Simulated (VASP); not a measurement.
All values below come from PBE GGA with D4 dispersion, VASP's PBE PAW potentials (set 64) (plane waves; VASP).

A VASP calculation is set up with these files.

File KPOINTS:
```
k-points along high-symmetry lines
10
Line-mode
Reciprocal
  0.000000   0.000000   0.000000 ! GAMMA
  0.000000   0.500000   0.000000 ! M

  0.000000   0.500000   0.000000 ! M
 -0.333333   0.666667   0.000000 ! K

 -0.333333   0.666667   0.000000 ! K
  0.000000   0.000000   0.000000 ! GAMMA

  0.000000   0.000000   0.000000 ! GAMMA
  0.000000   0.000000   0.500000 ! A

  0.000000   0.000000   0.500000 ! A
  0.000000   0.500000   0.500000 ! L

  0.000000   0.500000   0.500000 ! L
 -0.333333   0.666667   0.500000 ! H

 -0.333333   0.666667   0.500000 ! H
  0.000000   0.000000   0.500000 ! A

  0.000000   0.500000   0.500000 ! L
  0.000000   0.500000   0.000000 ! M

 -0.333333   0.666667   0.500000 ! H
 -0.333333   0.666667   0.000000 ! K
```

INCAR:
```
# general
SYSTEM   =  Re
PREC     =  Accurate
ENCUT    =  520   # plane-wave cut-off (eV)
LREAL    =  .False.   # projection in real space or not
LASPH    =  .True.
ICHARG   =  11

# electronic loop
EDIFF    =  1E-7
NELM     =  100   # most electronic steps
ALGO     =  Normal   # blocked Davidson
LMAXMIX  =  6   # l cut-off of mixed one-centre charges

# smearing
ISMEAR   =  0   # Gaussian
SIGMA    =  0.05   # width (eV)

# functional
GGA      =  PE   # PBE
IVDW     =  13

# output
LWAVE    =  .False.
LCHARG   =  .False.
LORBIT   =  11   # lm-projected
```

POSCAR:
```
Re
1
    1.3778210576    -2.3864559615    -0.0000000000
    1.3778210576     2.3864559615     0.0000000000
    0.0000000000     0.0000000000     4.4583360571
Re
2
Direct
  0.3333330000   0.6666670000   0.2500000000
  0.6666670000   0.3333330000   0.7500000000
```

POTCAR, in this order: Re (PBE.64 set). Program: vasp_std. Read from the step before: CHGCAR.

What VASP printed:

**OUTCAR**
```
 ion  position               nearest neighbor table
   1  0.333  0.667  0.250-   2 2.74   2 2.74   2 2.74   2 2.74   2 2.74   2 2.74
   2  0.667  0.333  0.750-   1 2.74   1 2.74   1 2.74   1 2.74   1 2.74   1 2.74
  LATTYP: Found a hexagonal cell.
 ALAT       =     2.7556420165
 C/A-ratio  =     1.6178937723
 Subroutine PRICEL returns:
 Original cell was already a primitive cell.
 Subroutine GETGRP returns: Found 24 space group operations
The static configuration has the point symmetry D_3d.
 The point group associated with its full space group is D_6h.
The dynamic configuration has the point symmetry D_3d.
 Subroutine INISYM returns: Found 24 space group operations
   k-points           NKPTS =     90   k-points in BZ     NKDIM =     90   number of bands    NBANDS=     11
   number of dos      NEDOS =    301   number of ions     NIONS =      2
   total plane-waves  NPLWV =  14400
   dimension x,y,z NGX =    20 NGY =   20 NGZ =   36
   dimension x,y,z NGXF=    40 NGYF=   40 NGZF=   72
   ions per type =               2
   PREC   = accura    normal or accurate (medium, high low for compatibility)
   ISTART =      0    job   : 0-new  1-cont  2-samecut
   ICHARG =     11    charge: 1-file 2-atom 10-const
   ISPIN  =      1    spin polarized calculation?
   LNONCOLLINEAR =      F non collinear calculations
   LSORBIT =      F    spin-orbit coupling
...
```

**OSZICAR**
```
       N       E                     dE             d eps       ncg     rms          rms(c)
DAV:   1     0.311589099861E+02    0.31159E+02   -0.70355E+03  3554   0.157E+03
DAV:   2    -0.179019143712E+02   -0.49061E+02   -0.42085E+02  3149   0.313E+02
DAV:   3    -0.242163769645E+02   -0.63145E+01   -0.50451E+01  3318   0.246E+02
DAV:   4    -0.247056643943E+02   -0.48929E+00   -0.38830E+00  3568   0.294E+01
DAV:   5    -0.247305554561E+02   -0.24891E-01   -0.23791E-01  3469   0.482E+00
DAV:   6    -0.247319530305E+02   -0.13976E-02   -0.12688E-02  3420   0.813E-01
DAV:   7    -0.247320385157E+02   -0.85485E-04   -0.86353E-04  3408   0.160E-01
DAV:   8    -0.247320418445E+02   -0.33289E-05   -0.33231E-05  3323   0.327E-02
DAV:   9    -0.247320421410E+02   -0.29649E-06   -0.29576E-06  3045   0.912E-03
DAV:  10    -0.247320422003E+02   -0.59316E-07   -0.60012E-07  2825   0.337E-03
   1 F= -.26151920E+02 E0= -.26149984E+02  d E =-.387283E-02
```

**OUTCAR**
```
 val. band max:        7.9450240222   @ k =  -0.2963   0.5926   0.5000

 cond. band min:       7.9847589709   @ k =   0.0000   0.1111   0.0000



 k-point     1 :       0.0000    0.0000    0.0000
  band No.  band energies     occupation
      1      -1.9605      2.00000
      2       1.2775      2.00000
      3       6.3189      2.00000
      4       6.3438      2.00000
      5       6.3438      2.00000
      6       7.1797      2.00000
      7       7.1797      2.00000
      8       8.1342      0.00000
      9       8.1342      0.00000
     10       8.5356      0.00000
     11      11.3105      0.00000

 k-point     2 :       0.0000    0.0556    0.0000
  band No.  band energies     occupation
      1      -1.8328      2.00000
      2       1.3983      2.00000
      3       5.9674      2.00000
      4       6.4607      2.00000
      5       6.6520      2.00000
      6       7.0869      2.00000
      7       7.2902      2.00000
      8       7.8649      1.99715
      9       8.0342      0.07137
     10       8.2224      0.00000
     11      11.3899      0.00000

 k-point     3 :       0.0000    0.1111    0.0000
  band No.  band energies     occupation
      1      -1.4608      2.00000
      2       1.7375      2.00000
      3       5.5409      2.00000
      4       6.7789      2.00000
      5       6.8072      2.00000
      6       6.9355      2.00000
      7       7.0624      2.00000
      8       7.6171      2.00000
      9       7.7713      2.00000
     10       7.9848      0.68467
     11      11.5475      0.00000

 k-point     4 :       0.0000    0.1667    0.0000
  band No.  band energies     occupation
      1      -0.8791      2.00000
      2       2.2095      2.00000
      3       5.1238      2.00000
      4       5.9196      2.00000
      5       6.4611      2.00000
      6       7.3706      2.00000
      7       7.4209      2.00000
      8       7.5144      2.00000
      9       7.7197      2.00000
     10       8.1451      0.00000
...
```

The density is held fixed in this step, so its total energy and stress have no physical meaning. Re is a metal: the printed band maximum and minimum are only the sampled levels on either side of the Fermi level, not the edges of a gap. That Fermi level and the occupations come from the k-points of the path alone, so they should be taken from the run on a regular mesh instead. Unless said otherwise, spin-orbit coupling is left out, though it shifts the bands of the heavy elements here.

The compound is Re in the hcp structure. It was relaxed first.
